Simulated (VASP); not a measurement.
## EuZn3: single point with PBEsol

EuZn3:

```
Eu Zn
1.0
     4.30653    0.00000    0.00000
     0.00000    4.30653    0.00000
     0.00000    0.00000    4.30653
Eu Zn
1 3
Direct
  0.00000 0.00000 0.00000
  0.00000 0.50000 0.50000
  0.50000 0.50000 0.00000
  0.50000 0.00000 0.50000
```

The cell comes from a database or a generator and needn't be the stable form of this composition.

- Program: VASP 6.6.1
- Task: single point
- Functional: PBEsol
- Potentials or basis: VASP PAW PBE potentials, release 64 (Eu, Zn)
- Cutoff: 520 eV
- k mesh: 8 × 8 × 8
- Occupations: gaussian, width 0.05 eV
- Spin: collinear spin, typed start
- Starting moments: [7.0, 0.0, 0.0, 0.0] μB

```json
{
  "Pressure": "-0.2 GPa",
  "Band gap on the k mesh": "none (metal or under the smearing width)",
  "Net moment": "7.50 μB per cell",
  "Site moments": "Eu +6.58; Zn +0.05 μB",
  "Valence electrons inside the program's atomic spheres": "Eu 14.76; Zn 10.72"
}
```

Levels at points of the mesh, in eV from the Fermi level:
Spin up:
```csv
k point,band 27,band 28,band 29,band 30,band 31,band 32,band 33,band 34
"(0.00, 0.00, 0.00)",-0.39,-0.39,-0.28,0.81,0.81,0.81,3.53,3.53
"(0.50, 0.00, 0.00)",-0.25,-0.25,-0.25,-0.20,-0.20,1.86,3.61,3.64
"(0.50, 0.50, 0.00)",-0.28,-0.28,-0.26,-0.24,0.78,0.78,3.42,4.17
"(0.50, 0.50, 0.50)",-0.30,-0.30,-0.30,-0.09,-0.09,-0.09,-0.08,4.51
```
Spin down:
| k point | band 19 | band 20 | band 21 | band 22 | band 23 | band 24 | band 25 | band 26 | band 27 | band 28 |
| --- | --- | --- | --- | --- | --- | --- | --- | --- | --- | --- |
| (0.00, 0.00, 0.00) | -6.53 | -6.53 | -0.84 | -0.84 | 0.73 | 0.73 | 0.73 | 3.83 | 3.83 | 3.83 |
| (0.50, 0.00, 0.00) | -6.53 | -5.34 | -5.11 | 0.30 | 0.30 | 0.50 | 1.02 | 3.40 | 3.40 | 3.92 |
| (0.50, 0.50, 0.00) | -6.74 | -4.83 | -2.91 | -2.91 | -2.02 | 1.44 | 1.44 | 3.54 | 3.71 | 3.80 |
| (0.50, 0.50, 0.50) | -6.59 | -2.83 | -2.83 | -2.83 | -1.97 | 0.19 | 0.19 | 0.19 | 4.30 | 4.30 |

It took 7.6 min on 1 thread of Intel(R) Xeon(R) Platinum 8488C (Sapphire Rapids), with other jobs on the host, peak memory 0.34 GiB.

Caveat: the PAW data sets were made with another functional, which shifts forces and pressure a little; spin-orbit coupling is left out, which moves the levels of the heavy elements; without U or exact exchange the f levels are misplaced, which can close gaps and shift moments and volumes. The state reached can hang on the start; a lower one may exist.
